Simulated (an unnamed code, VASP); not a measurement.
## Ta2NF2: VASP beside the unnamed code

```xyz
5
Lattice="3.3460 0.0000 0.0000 -1.6730 2.8977 0.0000 0.0000 0.0000 34.0000" Properties=species:S:1:pos:R:3 pbc="T T T"
Ta    0.0000    1.9318   17.9948
Ta    1.6730    0.9659   16.0052
N     0.0000    0.0000   17.0000
F     1.6730    0.9659   19.3320
F     0.0000    1.9318   14.6680
```

Change from the starting cell: biaxial strain +0.020, atoms relaxed.

Alike in both runs: task relaxation of the atoms; functional PBE; dispersion D3(BJ); k mesh 12 × 12 × 1; occupations gaussian, width 0.1 eV; no spin polarisation.

```csv
,VASP,unnamed code
version,VASP 6.6.1,unnamed code
potentials or method,"VASP PAW PBE potentials, release 64 (Ta_pv, N, F)","scalar-relativistic, plane waves, PAW"
plane-wave cutoff (eV),520,420
valence electrons in the cell,41,45
```

```csv
,VASP,unnamed code,unnamed code less VASP
"gap on the k mesh at the Fermi level, each at its own relaxed structure (eV)",none,none,-
energy change over the relaxation (meV/atom),-4,-4,-0.6
"work function, face that differs most (eV)",3.70,3.73,+0.028
```

A gap of «none» marks a metal or a gap that the smearing closes. The two sets of potentials don't hold the same shells in valence. The unnamed code warned: «stress_scf_threshold_loose».

Caveats: an odd number of electrons without spin polarisation forces a metal; a magnetic or distorted state may lie lower. Spin-orbit coupling is left out, which matters for the levels of Ta.
